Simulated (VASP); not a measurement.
Computed with PBE GGA, VASP's PBE PAW potentials (set 64) (plane waves; VASP).

VASP ran on this input.

KPOINTS:
```
Automatic mesh
0
Gamma
8 8 6
0 0 0
```

INCAR:
```
SYSTEM = P
PREC = Accurate
ENCUT = 300
EDIFF = 1E-6
NELM = 100
ALGO = Normal
LREAL = .FALSE.
LASPH = .TRUE.
ISMEAR = 0
SIGMA = 0.136
GGA = PE
LWAVE = .FALSE.
LCHARG = .FALSE.
ISIF = 2
```

File POSCAR:
```
P
1.0
  1.6475800000  -5.4644930000   0.0000000000
  1.6475800000   5.4644930000   0.0000000000
  0.0000000000   0.0000000000   4.5431860000
P
4
Cartesian
  1.6475800000   1.0476525980   4.1396602195
  1.6475800000  -1.0476525980   0.4035257805
  1.6475800000   4.4168404020   1.8680672195
  1.6475800000  -4.4168404020   2.6751187805
```

POTCAR, in this order: P (PBE.64 set). Program: vasp_std.

Task: Predict the energy per atom (σ→0), pressure, largest force, band gap (on the k-mesh).

Result: 
The energy per atom (σ→0) is -5.368 eV/atom, the band gap (on the k-mesh) is 0.11 eV and the pressure is 1.52 GPa. The largest force is 0.304 eV/Å.

**OSZICAR**
```
...
DAV:   6    -0.215232081828E+02    0.12148E+00   -0.78518E-02  2778   0.166E+00    0.628E+00
DAV:   7    -0.214735206868E+02    0.49687E-01   -0.13370E-01  2922   0.225E+00    0.289E-01
DAV:   8    -0.214735203574E+02    0.32946E-06   -0.11038E-02  2754   0.717E-01    0.145E-01
DAV:   9    -0.214736237156E+02   -0.10336E-03   -0.41314E-04  3232   0.147E-01    0.743E-02
DAV:  10    -0.214736528149E+02   -0.29099E-04   -0.63322E-05  2796   0.492E-02    0.273E-02
DAV:  11    -0.214736644544E+02   -0.11639E-04   -0.15468E-05  2964   0.324E-02    0.124E-02
DAV:  12    -0.214736648863E+02   -0.43188E-06   -0.49911E-07  1800   0.521E-03
   1 F= -.21473665E+02 E0= -.21473477E+02  d E =-.375688E-03
```

The structure is black phosphorus (layered, Cmce), from a computed database. Neither the cell nor the atoms were relaxed at this level. The pressure includes Pulay stress from the low 300 eV cutoff, so it isn't a converged value.
